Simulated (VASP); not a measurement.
# Zn7CdSe8 (F-43m) in VASP: notebook

One crystal, Zn7CdSe8, is run at these levels: r2SCAN, TB-mBJ, PBEsol; tasks: band structure.

Everything below comes from runs of VASP 6.6.1. Logs are shortened: lines on timing, memory, paths and dates and some standing lists are left out, and cuts for length are marked.

## 1. The structure

The structure is cubic, space group F-43m (No. 216). Conventional cell: a = 11.397 Å, b = 11.397 Å, c = 11.397 Å, α = 90.00°, β = 90.00°, γ = 90.00°. Cd (site symmetry -43m) is surrounded by 4 Se at 2.58 Å. Zn (site symmetry 2mm) is surrounded by 4 Se at 2.44 to 2.46 Å. Around Zn (site symmetry -43m) lie 4 Se at 2.47 Å. Around Se (site symmetry 3m) lie 3 Zn at 2.44 Å and 1 Cd at 2.58 Å. Se (site symmetry 3m) is surrounded by 4 Zn at 2.46 to 2.47 Å.

The cell was built by a generator and needn't be a form met in nature.

## 2. Band structure, r2SCAN

File INCAR:

```
SYSTEM = Zn7CdSe8
ALGO = Normal
EDIFF = 1E-6
ENCUT = 520
ISIF = 2
ISMEAR = 0
KPAR = 4
LASPH = .TRUE.
LCHARG = .FALSE.
LMIXTAU = .TRUE.
LREAL = .FALSE.
LWAVE = .FALSE.
METAGGA = R2SCAN
NBANDS = 86
NELM = 80
PREC = Accurate
SIGMA = 0.03
```

File KPOINTS:

```
k-points
0
G
  4 4 4
  0 0 0
```

File POSCAR:

```
Zn7CdSe8                                
1.0
   -5.6982600659     -0.0000000000      5.6982600659
   -5.6982600659     -5.6982600659     -0.0000000000
    0.0000000000     -5.6982600659      5.6982600659
  Cd              Zn              Se            
     1     7     8
Direct
     0.0000000000000000    0.5000000000000000    1.0000000000000000
     0.9990600794051678    0.0009399205948322    0.9990600794051678
     0.9990600794051678    0.4990600794051678    0.5009399205948322
     0.9990600794051678    0.0009399205948322    0.5009399205948322
     0.5009399205948322    0.4990600794051678    0.9990600794051678
     0.5009399205948322    0.0009399205948322    0.9990600794051678
     0.5009399205948322    0.4990600794051678    0.5009399205948322
     0.5000000000000000    1.0000000000000000    0.5000000000000000
     0.1308235931793991    0.1075292204618099    0.1308235931793991
     0.1308235931793991    0.6308235931793991    0.1308235931793991
     0.1248358275794743    0.1250547241401776    0.6250547241401776
     0.1308235931793991    0.6308235931793991    0.6075292204618099
     0.6250547241401776    0.1250547241401776    0.1248358275794743
     0.6075292204618099    0.6308235931793991    0.1308235931793991
     0.6250547241401776    0.1250547241401776    0.6250547241401776
     0.6250547241401776    0.6248358275794743    0.6250547241401776
```

File KPOINTS_OPT:

```
explicit points
6
Reciprocal
 0.0000000000  0.0000000000  0.0000000000 1
 0.3750000000  0.3750000000  0.7500000000 1
 0.5000000000  0.5000000000  0.5000000000 1
 0.6250000000  0.2500000000  0.6250000000 1
 0.5000000000  0.2500000000  0.7500000000 1
 0.5000000000  0.0000000000  0.5000000000 1
```

Potentials or basis: VASP PAW PBE potentials, release 64 (Cd, Zn, Se).

Command:

```sh
> cat potpaw_PBE.64/Cd/POTCAR potpaw_PBE.64/Zn/POTCAR potpaw_PBE.64/Se/POTCAR > POTCAR
> mpirun -np 4 vasp_std > vasp.out
```

OUTCAR:

```text
SYSTEM = Zn7CdSe8
   EDIFF = 1E-6
   ENCUT = 520
   ISIF = 2
   ISMEAR = 0
   LASPH = .TRUE.
   LREAL = .FALSE.
   METAGGA = R2SCAN
   NELM = 80
   PREC = Accurate

 ion  position               nearest neighbor table
   1  0.000  0.500  0.000-   9 2.58  12 2.58  14 2.58  10 2.58
   2  0.999  0.001  0.999-  10 2.44   9 2.44  11 2.46  13 2.46
   3  0.999  0.499  0.501-  10 2.44  12 2.44  11 2.46  16 2.46
   4  0.999  0.001  0.501-   9 2.44  12 2.44  15 2.46  11 2.46
   5  0.501  0.499  0.999-  10 2.44  14 2.44  13 2.46  16 2.46
   6  0.501  0.001  0.999-   9 2.44  14 2.44  15 2.46  13 2.46
[... 8 lines left out ...]
  15  0.625  0.125  0.625-   4 2.46   6 2.46   7 2.46   8 2.47
  16  0.625  0.625  0.625-   3 2.46   5 2.46   7 2.46   8 2.47

  LATTYP: Found a face centered cubic cell.
 ALAT       =    11.3965201318

  Lattice vectors:

 A1 = (  -5.6982600659,   0.0000000000,   5.6982600659)
 A2 = (  -5.6982600659,  -5.6982600659,   0.0000000000)
 A3 = (   0.0000000000,  -5.6982600659,   5.6982600659)

Analysis of symmetry for initial positions (statically):
=====================================================================
 Subroutine PRICEL returns:
 Original cell was already a primitive cell.

 Routine SETGRP: Setting up the symmetry group for a
 face centered cubic supercell.

 Subroutine GETGRP returns: Found 24 space group operations
 (whereof  4 operations were pure point group operations)
 out of a pool of 48 trial point group operations.

The static configuration has the point symmetry C_2v.
 The point group associated with its full space group is T_d .

Analysis of symmetry for dynamics (positions and initial velocities):
=====================================================================
 Subroutine PRICEL returns:
 Original cell was already a primitive cell.

 Routine SETGRP: Setting up the symmetry group for a
 face centered cubic supercell.

 Subroutine GETGRP returns: Found 24 space group operations
 (whereof  4 operations were pure point group operations)
 out of a pool of 48 trial point group operations.

The dynamic configuration has the point symmetry C_2v.
 The point group associated with its full space group is T_d .

 Subroutine INISYM returns: Found 24 space group operations
 (whereof  4 operations are pure point group operations),
 and found     1 'primitive' translations

----------------------------------------------------------------------------------------

                                     Primitive cell

  volume of cell :     370.0469

  direct lattice vectors                    reciprocal lattice vectors
    -5.698260066  0.000000000  5.698260066    -0.087746083  0.087746083  0.087746083
    -5.698260066 -5.698260066  0.000000000    -0.087746083 -0.087746083 -0.087746083
     0.000000000 -5.698260066  5.698260066     0.087746083 -0.087746083  0.087746083

  length of vectors
     8.058556667  8.058556667  8.058556667     0.151980674  0.151980674  0.151980674

  position of ions in fractional coordinates (direct lattice)
     0.000000000  0.500000000  0.000000000
     0.999060079  0.000939921  0.999060079
     0.999060079  0.499060079  0.500939921
     0.999060079  0.000939921  0.500939921
     0.500939921  0.499060079  0.999060079
     0.500939921  0.000939921  0.999060079
[... 8 lines left out ...]
     0.625054724  0.125054724  0.625054724
     0.625054724  0.624835828  0.625054724

  ion indices of the primitive-cell ions
   primitive index   ion index
                 1           1
                 2           2
                 3           3
                 4           4
                 5           5
                 6           6
[... 8 lines left out ...]
                15          15
                16          16

----------------------------------------------------------------------------------------

 KPOINTS: k-points

Automatic generation of k-mesh.
 Grid dimensions read from file:
 generate k-points for:    4    4    4

 Generating k-lattice:

  Cartesian coordinates                     Fractional coordinates (reciprocal lattice)
    -0.021936521  0.021936521  0.021936521     0.250000000  0.000000000  0.000000000
    -0.021936521 -0.021936521 -0.021936521     0.000000000  0.250000000  0.000000000
     0.021936521 -0.021936521  0.021936521     0.000000000  0.000000000  0.250000000

  Length of vectors
     0.037995168  0.037995168  0.037995168

  Shift w.r.t. Gamma in fractional coordinates (k-lattice)
     0.000000000  0.000000000  0.000000000

 Subroutine IBZKPT returns following result:
 ===========================================

 Found      8 irreducible k-points:

 Following reciprocal coordinates:
            Coordinates               Weight
  0.000000  0.000000  0.000000      1.000000
  0.250000  0.000000  0.000000      8.000000
  0.500000  0.000000  0.000000      4.000000
  0.250000  0.250000  0.000000      6.000000
  0.500000  0.250000  0.000000     24.000000
 -0.250000  0.250000  0.000000     12.000000
  0.500000  0.500000  0.000000      3.000000
 -0.250000  0.500000  0.250000      6.000000
   k-points           NKPTS =      8   k-points in BZ     NKDIM =      8   number of bands    NBANDS=     86
   number of dos      NEDOS =    301   number of ions     NIONS =     16
   total plane-waves  NPLWV = 216000
   dimension x,y,z NGX =    60 NGY =   60 NGZ =   60
   dimension x,y,z NGXF=   120 NGYF=  120 NGZF=  120
   ions per type =               1   7   8
   NGX,Y,Z   is equivalent  to a cutoff of  12.38, 12.38, 12.38 a.u.
   NGXF,Y,Z  is equivalent  to a cutoff of  24.76, 24.76, 24.76 a.u.
 SYSTEM =  Zn7CdSe8
   PREC   = accura    normal or accurate (medium, high low for compatibility)
   ISTART =      0    job   : 0-new  1-cont  2-samecut
   ICHARG =      2    charge: 1-file 2-atom 10-const
   ISPIN  =      1    spin polarized calculation?
   LNONCOLLINEAR =      F non collinear calculations
   LSORBIT =      F    spin-orbit coupling
   LASPH  =      T    aspherical Exc in radial PAW
   ENCUT  =  520.0 eV  38.22 Ry    6.18 a.u.  14.98 14.98 14.98*2*pi/ulx,y,z
   NELM   =     80;   NELMIN=  2; NELMDL= -5     # of ELM steps
   EDIFF  = 0.1E-05   stopping-criterion for ELM
   LREAL  =      F    real-space projection
   EDIFFG = 0.1E-04   stopping-criterion for IOM
   NSW    =      0    number of steps for IOM
   IBRION =     -1    ionic relax: 0-MD 1-quasi-New 2-CG
   NFREE  =      0    steps in history (QN), initial steepest desc. (CG)
   ISIF   =      2    stress and relaxation
   ISYM   =      2    0-nonsym 1-usesym 2-fastsym
   POTIM  = 0.5000    time-step for ionic-motion
   TEBEG  =    0.0;   TEEND  =   0.0 temperature during run
   PSTRESS=    0.0 pullay stress
   NELECT =     144.0000    total number of electrons
   NUPDOWN=      -1.0000    fix difference up-down
   EMIN   =  10.00;   EMAX   =-10.00  energy-range for DOS
   EFERMI =   0.00;   METHOD = LEGACY
   ISMEAR =     0;   SIGMA  =   0.03  broadening in eV -4-tet -1-fermi 0-gaus
   EFERMI_NEDOS =   21; number of points for ismear=-14 and -15
   IALGO  =     38    algorithm
   IMIX   =      4    mixing-type and parameters
     AMIX     =   0.40;   BMIX     =  1.00
     AMIX_MAG =   1.60;   BMIX_MAG =  1.00
  volume/ion in A,a.u.               =      23.13       156.07
  Fermi-wavevector in a.u.,A,eV,Ry     =   1.195208  2.258615 19.436216  1.428522
  Thomas-Fermi vector in A             =   2.331179
   LORBIT       =      0    0 simple, 1 ext, 2 COOP (PROOUT), +10 PAW based schemes
   METAGGA = R2SCAN    functional components
   LHFCALC =     F    Hartree Fock is set to
   AEXX    =    0.0000 exact exchange contribution
   IVDW    =     0    specifies the selected vdW correction
   LEPSILON=     F    determine dielectric tensor
   LRPA    =     F    only Hartree local field effects (RPA)
 non-spin polarized calculation
 Gauss-broadening in eV      SIGMA  =   0.03
  energy-cutoff  :      520.00
  volume of cell :      370.05
 maximum number of plane-waves:     10002
   NGX = 29   NGY = 29   NGZ = 29

 number of electron     144.0000096 magnetization

 Free energy of the ion-electron system (eV)
  ---------------------------------------------------
  ext. energy  EPLUGINS =         0.00000000
  ---------------------------------------------------
  free energy    TOTEN  =      -210.07026703 eV

  energy without entropy =     -210.07026703  energy(sigma->0) =     -210.07026703

 E-fermi :   1.5017     XC(G=0):  -9.9138

 val. band max:        1.3290044185   @ k =   0.0000   0.0000   0.0000
 cond. band min:       3.0643728098   @ k =   0.0000   0.0000   0.0000
 fundamental gap:      1.7353683913
 Fermi energy:         1.5016576545

 k-point     1 :       0.0000    0.0000    0.0000
  band No.  band energies     occupation
      1     -12.3883      2.00000
      2     -11.6177      2.00000
      3     -11.6177      2.00000
      4     -11.6177      2.00000
      5     -11.5838      2.00000
      6     -11.3447      2.00000
[... 76 lines left out ...]
     83       5.2847      0.00000
     84       7.6140      0.00000

 k-point     2 :       0.2500    0.0000    0.0000
  band No.  band energies     occupation
      1     -12.2897      2.00000
      2     -11.7453      2.00000
      3     -11.5822      2.00000
      4     -11.5822      2.00000
      5     -11.5583      2.00000
      6     -11.3882      2.00000
[... 76 lines left out ...]
     83       5.8956      0.00000
     84       7.4822      0.00000

 k-point     3 :       0.5000    0.0000    0.0000
  band No.  band energies     occupation
      1     -12.0648      2.00000
      2     -11.9987      2.00000
      3     -11.5163      2.00000
      4     -11.5051      2.00000
      5     -11.5051      2.00000
      6     -11.4733      2.00000
[... 76 lines left out ...]
     83       7.2228      0.00000
     84       7.4086      0.00000

 k-point     4 :       0.2500    0.2500    0.0000
  band No.  band energies     occupation
      1     -12.2568      2.00000
      2     -11.6522      2.00000
      3     -11.6256      2.00000
      4     -11.6255      2.00000
      5     -11.5915      2.00000
      6     -11.4904      2.00000
[... 76 lines left out ...]
     83       6.0962      0.00000
     84       6.8692      0.00000

 k-point     5 :       0.5000    0.2500    0.0000
  band No.  band energies     occupation
      1     -12.0571      2.00000
      2     -11.8662      2.00000
      3     -11.6829      2.00000
      4     -11.5921      2.00000
      5     -11.5637      2.00000
      6     -11.4548      2.00000
[... 76 lines left out ...]
     83       7.1381      0.00000
     84       7.2723      0.00000

 k-point     6 :      -0.2500    0.2500    0.0000
  band No.  band energies     occupation
      1     -12.1395      2.00000
      2     -11.8000      2.00000
      3     -11.7320      2.00000
      4     -11.5061      2.00000
      5     -11.5058      2.00000
      6     -11.4726      2.00000
[... 76 lines left out ...]
     83       7.1485      0.00000
     84       7.2594      0.00000

 k-point     7 :       0.5000    0.5000    0.0000
  band No.  band energies     occupation
      1     -11.9549      2.00000
      2     -11.8759      2.00000
      3     -11.6741      2.00000
      4     -11.6333      2.00000
      5     -11.6333      2.00000
      6     -11.5418      2.00000
[... 76 lines left out ...]
     83       7.3062      0.00000
     84       7.3837      0.00000

 k-point     8 :      -0.2500    0.5000    0.2500
  band No.  band energies     occupation
      1     -11.8876      2.00000
      2     -11.8477      2.00000
      3     -11.8443      2.00000
      4     -11.7277      2.00000
      5     -11.4502      2.00000
      6     -11.4177      2.00000
[... 76 lines left out ...]
     83       6.7591      0.00000
     84       6.7690      0.00000
 [bands above 84 left out]

------------------------ aborting loop because EDIFF is reached ----------------------------------------

  FORCE on cell =-STRESS in cart. coord.  units (eV):
  Direction    XX          YY          ZZ          XY          YZ          ZX
  --------------------------------------------------------------------------------------
  -------------------------------------------------------------------------------------
  Total        2.4124057      2.4124057      2.4124057      0.0000000      0.0000000      0.0000000
  in kB       10.4448965     10.4448965     10.4448965      0.0000000      0.0000000      0.0000000
  external PRESSURE =      10.4448965 kB  Pullay stress =       0.0000000 kB

 VOLUME and BASIS-vectors are now :
 -----------------------------------------------------------------------------
  energy-cutoff  :      520.00
  volume of cell :      370.05
      direct lattice vectors                 reciprocal lattice vectors
    -5.698260066  0.000000000  5.698260066    -0.087746083  0.087746083  0.087746083
    -5.698260066 -5.698260066  0.000000000    -0.087746083 -0.087746083 -0.087746083
     0.000000000 -5.698260066  5.698260066     0.087746083 -0.087746083  0.087746083

 POSITION                                       TOTAL-FORCE (eV/Angst)
 -----------------------------------------------------------------------------------
     -2.84913     -2.84913      0.00000        -0.000000      0.000000     -0.000000
     -5.69826     -5.69826     11.38581        -0.000000      0.000000      0.008123
     -8.53668     -5.69826      8.54739        -0.008123      0.000000     -0.000000
     -5.69826     -2.85984      8.54739        -0.000000      0.008123     -0.000000
     -5.69826     -8.53668      8.54739        -0.000000     -0.008123     -0.000000
     -2.85984     -5.69826      8.54739         0.008123      0.000000     -0.000000
[... 8 lines left out ...]
     -4.27432     -4.27432      7.12345         0.002186      0.002186     -0.002186
     -7.12220     -7.12220      7.12345        -0.002186     -0.002186     -0.002186
 -----------------------------------------------------------------------------------
    total drift:                               -0.000123     -0.000124      0.000124

  FREE ENERGIE OF THE ION-ELECTRON SYSTEM (eV)
  ---------------------------------------------------
  free  energy   TOTEN  =      -210.0702670291 eV

  energy  without entropy=     -210.0702670291  energy(sigma->0) =     -210.07026703
```

It took 4 min on 4 MPI ranks of Intel Xeon 6975P-C (Granite Rapids), shared host; peak memory 0.84 GiB.

Results:

```
Free energy             : -210.0703 eV
Pressure                : 1.0 GPa
Largest force           : 0.036 eV/Å
Band gap on the k mesh  : 1.74 eV, direct
Band gap along the path : 1.74 eV, direct
```

Forces on the atoms (eV/Å):
```
Cd   0.000  0.000  0.000
Zn   0.000  0.000  0.008
Zn  -0.008  0.000  0.000
Zn   0.000  0.008  0.000
Zn   0.000 -0.008  0.000
Zn   0.008  0.000  0.000
Zn   0.000  0.000 -0.008
Zn   0.000  0.000  0.000
Se   0.021  0.021  0.021
Se  -0.021 -0.021  0.021
Se  -0.002  0.002  0.002
Se  -0.021  0.021 -0.021
Se   0.002 -0.002  0.002
Se   0.021 -0.021 -0.021
Se   0.002  0.002 -0.002
Se  -0.002 -0.002 -0.002
```

Levels at points of the mesh, in eV from the valence-band top:
| k point | band 69 | band 70 | band 71 | band 72 | band 73 | band 74 | band 75 | band 76 |
| --- | --- | --- | --- | --- | --- | --- | --- | --- |
| (0.00, 0.00, 0.00) | -0.80 | 0.00 | 0.00 | 0.00 | 1.74 | 2.96 | 2.96 | 2.96 |
| (0.50, 0.00, 0.00) | -0.57 | -0.57 | -0.39 | -0.39 | 3.10 | 3.27 | 3.98 | 4.05 |
| (0.50, 0.50, 0.00) | -1.10 | -0.90 | -0.79 | -0.79 | 4.24 | 4.30 | 4.34 | 4.37 |

Caveat: the PAW data sets were made with another functional, which shifts forces and pressure a little.

[end of part 1 of 2]
